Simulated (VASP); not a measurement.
Wanted: the native input for a VASP 6.6.1 run.

```yaml
Task: single point
Functional: PBE
Dispersion: D3(BJ)
Potentials_or_basis: VASP PAW PBE potentials, release 64 (Nb_sv, S, C, H, O)
Cutoff: 520 eV
k_mesh: 3 × 3 × 1
Occupations: fermi-dirac, width 0.05 eV
Spin: no spin polarisation
Dipole_correction: no
Further_INCAR_settings: LREAL = Auto; ALGO = Fast; EDIFF = 1e-07; NBANDS = 68
```

The structure of Nb4HCS8O lies in POSCAR:

```
Nb4HCS8O
1.0
    6.7000000000      0.0000000000      0.0000000000
   -3.3500000000      5.8023700000      0.0000000000
    0.0000000000      0.0000000000     15.1500000000
Nb S C H O
4 8 1 1 1
Direct
    0.0181787164     -0.0088067462      0.1634323432
    0.0616770549      0.4987272442      0.1651617162
    0.5490367860     -0.0169413533      0.1599669967
    0.5382770864      0.5022258146      0.1560990099
    0.4054628247      0.1788062464      0.2506402640
    0.3737148778      0.1851312481      0.0633399340
    0.3809025057      0.6503721755      0.2660726073
    0.3819222063      0.6679339649      0.0507260726
    0.8825874727      0.1619510648      0.2599339934
    0.8689097774      0.1657598533      0.0574653465
    0.8887086248      0.6849097869      0.2657425743
    0.8879081663      0.6780849894      0.0580528053
    0.3907175748      0.1939724630      0.3789966997
    0.5183308666      0.3605423301      0.4070759076
    0.2660364857      0.0412072998      0.4226336634
```

The cell was built by a generator and needn't be a form met in nature.

One way to write it, as run:

INCAR

```
PREC = Accurate
ENCUT = 520
EDIFF = 1E-7
ISMEAR = -1
SIGMA = 0.05
LREAL = Auto
LASPH = True
NELM = 100
ALGO = Fast
ISIF = 2
LWAVE = False
LCHARG = True
GGA = PE
IVDW = 12
LELF = True
LVHAR = True
NBANDS = 68
```

KPOINTS

```
Automatic mesh
0
Gamma
  3 3 1
```

Potentials or basis: VASP PAW PBE potentials, release 64 (Nb_sv, S, C, H, O).

The run is started by

```bash
$ cat potpaw_PBE.64/Nb_sv/POTCAR potpaw_PBE.64/S/POTCAR potpaw_PBE.64/C/POTCAR potpaw_PBE.64/H/POTCAR potpaw_PBE.64/O/POTCAR > POTCAR
$ mpirun -np 1 vasp_std > vasp.out
```

It gave:

```yaml
Largest_force: 4.125 eV/Å
Band_gap_on_the_k_mesh: none (metal or under the smearing width)
Dispersion_energy_per_atom: -0.263 eV
```

Caveat: the k mesh is coarse (spacing up to 0.36 Å⁻¹), so the values aren't converged; the standard files for N, O and F lose accuracy on very short bonds; an odd number of electrons without spin polarisation forces a metal; a magnetic or distorted state may lie lower.

Wall time 16 min on 1 thread of Intel(R) Xeon(R) Platinum 8488C (Sapphire Rapids), on a shared host, peak memory 0.73 GiB.
